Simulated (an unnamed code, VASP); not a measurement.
BaCaTe2: VASP beside the unnamed code

```
CELL_PARAMETERS angstrom
2.37387 1.37056 7.61961
-2.37387 1.37056 7.61961
0.00000 -2.74111 7.61961
ATOMIC_POSITIONS crystal
Ca 0.00000 0.00000 0.00000
Ba 0.50000 0.50000 0.50000
Te 0.25861 0.25861 0.25861
Te 0.74139 0.74139 0.74139
```

Change from the starting cell: uniaxial_z strain -2.0%.

Alike in both runs: task single point; functional PBE; k mesh 6 × 6 × 6; occupations fermi-dirac, width 0.02 eV; no spin polarisation.

|  | VASP | unnamed code |
| --- | --- | --- |
| version | VASP 6.6.1 | unnamed code |
| potentials or method | VASP PAW PBE potentials, release 64 (Ca_sv, Ba_sv, Te) | plane waves, PAW |
| plane-wave cutoff (eV) | 520 | 420 |
| valence electrons in the cell | 32 | 52 |

VASP gave:

```
gap on the k mesh at the Fermi level (eV)       : 1.33
pressure (GPa)                                  : 1.1
largest component of the traceless stress (GPa) : 0.38
rms of the force components (eV/Å)              : 0.016
```

**Question.** What did the unnamed code give for the same quantities?

**Answer.** gap on the k mesh at the Fermi level (eV): 1.39; pressure (GPa): 0.8; largest component of the traceless stress (GPa): 0.37; rms of the force components (eV/Å): 0.002.

Atom by atom the forces differ by 0.018 eV/Å (rms over components). With one functional, cell and mesh, what is left measures potentials, basis and numerics. The two sets of potentials don't hold the same shells in valence.

Caveats: spin-orbit coupling is left out, which moves the levels of the heavy elements. A k mesh can miss the band edges.

How long it took:

- unnamed code: 8.7 s of wall time on 4 threads (processor not recorded), started by `dft run input.yaml --threads 4 --pin off --max-ram 3686MiB --backend cpu --events-out ev --progress --plain --runs-dir out`.

Each time is that of a single run on a shared host, so it is rough. A time includes anything else that the run computed. The unnamed code was a development build.
